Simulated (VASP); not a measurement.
# Settings for GaH₃S: molecular dynamics at constant energy

GaH₃S, molecule in box, 5 atoms in the cell. PBE, molecular dynamics; PAW potentials S, Ga_d, H (PBE set). VASP 6.6.1.

Wanted: spread of the conserved energy within 1 meV/atom.

Ensemble: NVE; Temperature set (K): 1000; Hydrogen mass (amu): natural.

POSCAR:
```
GaH3S
1.0
   12.0000000000      0.0000000000      0.0000000000
    0.0000000000     12.0000000000      0.0000000000
    0.0000000000      0.0000000000     12.0000000000
S Ga H
1 1 3
Direct
    0.5229750000      0.3777625000      0.5592250000
    0.4922833300      0.5349708300      0.4702416700
    0.6250416700      0.4065041700      0.5949666700
    0.3771250000      0.5432458300      0.4107000000
    0.5853500000      0.6257375000      0.4723750000
```

## Time step (fs)

| Time step (fs) | Spread of the conserved energy (meV/atom) | Time (s) |
|---|---|---|
| 3 | 4.1 | 35 |
| 2 | 1.4 | 41 |
| 1.5 | 0.9 | 45 |
| 1 | 0.4 | 52 |
| 0.75 | 0.3 | 61 |
| 0.5 | 0.1 | 91 |
| 0.25 (reference) | 0.0 | 152 |

## Question

The rows run from the loosest to the tightest. For each series: choose the loosest value from which every tighter one stays within the tolerance.

## Answer

- Time step (fs): 1.5

## All choices together

| Input | Spread of the conserved energy (meV/atom) | Time (s) |
|---|---|---|
| chosen settings | 0.9 | 45 |
| reference settings throughout | 0.0 | 152 |

The tolerance is met.

## The input

INCAR:
```
SYSTEM = GaH3S
GGA      = PE             ! functional
PREC     = Normal         ! precision mode
ENCUT    = 290            ! plane-wave cutoff, eV
EDIFF    = 1E-6           ! SCF threshold, eV
NELMIN   = 4            
NELM     = 60             ! most SCF steps
ALGO     = Normal         ! electronic algorithm
LREAL    = Auto         
LASPH    = .True.         ! aspherical terms in the spheres
ISMEAR   = 0              ! smearing method
SIGMA    = 0.05           ! smearing width, eV
ISYM     = 0            
LWAVE    = .False.        ! write WAVECAR
LCHARG   = .False.        ! write CHGCAR
IBRION   = 0              ! ionic algorithm
NSW      = 27             ! ionic steps
POTIM    = 1.5            ! step
TEBEG    = 1000         
MDALGO   = 1            
ANDERSEN_PROB= 0.0          
ISIF     = 0              ! what is computed and relaxed
RANDOM_SEED= 442508 0 0   
NCORE    = 4             
```

KPOINTS:
```
k-points
0
Gamma
  1 1 1
```

Commands:
```
cat potpaw_PBE.64/S/POTCAR potpaw_PBE.64/Ga_d/POTCAR potpaw_PBE.64/H/POTCAR > POTCAR
mpirun -np 4 vasp_gam > vasp.out
```

Limits: 40 fs of 5 atoms are too short for converged averages.

The chosen input took VASP 6.6.1 45 s on 4 cores (Intel Xeon 6975P-C (Granite Rapids)), a shared host.

## An input that fails: time step far too long

It runs to its end, but gives no usable result.

Changed tags against the starting input:
```
- NSW = 80
- POTIM = 0.5
+ NSW = 20
+ POTIM = 5
```
